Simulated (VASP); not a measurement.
Band gaps of RbBr (space group Pm-3m) from VASP (PAW), without and with spin-orbit coupling. Semilocal levels are at their own relaxed cell, hybrids and mBJ at PBE's; 0.00 means no gap at that level.

The cell of the r2SCAN run:

```yaml
crystal:
  lattice:
    - [4.12608, 0.00000, 0.00000]
    - [0.00000, 4.12608, 0.00000]
    - [0.00000, 0.00000, 4.12608]
  atoms:
    - { symbol: Rb, position: [0.00000, 0.00000, 0.00000] }
    - { symbol: Br, position: [0.50000, 0.50000, 0.50000] }
```

```
level   gap without SOC (eV)  gap with SOC (eV)  shift (eV)
------  --------------------  -----------------  ----------
r2SCAN                  4.83                ___         ___
```

Problem. Some entries are withheld; supply them.

Solution. 
- r2SCAN, gap with SOC (eV): 4.80
- r2SCAN, shift (eV): -0.03

Only levels that ran to the end are used. Left out are those held back, those with too coarse a band path, GW runs whose mesh misses a band edge, hybrids' fits of cells that aren't cubic and levels without matching references; a question may draw on a part of the rest.

The structure comes from a computed database's RbBr entry (Pm-3m); how it stands against other phases isn't given here.
